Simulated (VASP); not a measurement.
All values below come from PBE GGA, VASP's PBE PAW potentials (set 64) (plane waves; VASP).

VASP input:

### INCAR
```
SYSTEM = Li3N
PREC = Accurate
ENCUT = 400
EDIFF = 1E-6
NELM = 100
ALGO = Normal
LREAL = .FALSE.
LASPH = .TRUE.
ISMEAR = 0
SIGMA = 0.01
GGA = PE
LWAVE = .FALSE.
LCHARG = .FALSE.
ISIF = 2
```

KPOINTS:
```
K-points
0
Gamma
 5 5 5
0.5 0.5 0.5
```

File POSCAR:
```
Li3N
7.7493680
  0.4682318610   0.0000000000   0.0000000000
 -0.2341158660   0.4055006808   0.0000000000
  0.0000000000   0.0000000000   0.5000000000
Li N
3 1
Cartesian
  0.0000000000   0.0000000000   0.2500000000
 -0.0000001911   0.2703339224   0.0000000000
  0.2341161861   0.1351667584   0.0000000000
  0.0000000000   0.0000000000   0.0000000000
```

POTCAR, in this order: Li_sv N (PBE.64 set). Program: vasp_std.

At this cut-off the stress carries a Pulay error, which pulls relaxed volumes low.

Question: Predict the energy per atom (σ→0), pressure.

Answer: 
```yaml
energy per atom (σ→0): -3.913 eV/atom
pressure: -6.24 GPa
```

### OSZICAR
```
...
DAV:   8    -0.156612396478E+02    0.79532E-01   -0.36206E-01   696   0.468E+00    0.115E+00
DAV:   9    -0.156524920338E+02    0.87476E-02   -0.46186E-02   761   0.136E+00    0.364E-01
DAV:  10    -0.156535975720E+02   -0.11055E-02   -0.42489E-03   717   0.368E-01    0.882E-02
DAV:  11    -0.156533698200E+02    0.22775E-03   -0.17363E-03   764   0.189E-01    0.300E-02
DAV:  12    -0.156533826208E+02   -0.12801E-04   -0.13163E-04   727   0.727E-02    0.147E-02
DAV:  13    -0.156533777506E+02    0.48702E-05   -0.29939E-05   834   0.314E-02    0.159E-03
DAV:  14    -0.156533777950E+02   -0.44450E-07   -0.17574E-06   600   0.929E-03
   1 F= -.15653378E+02 E0= -.15653378E+02  d E =-.133543E-43
```

The structure comes from a computed database's Li3N entry; how it stands against other phases isn't given here. The cell was not relaxed at this level.
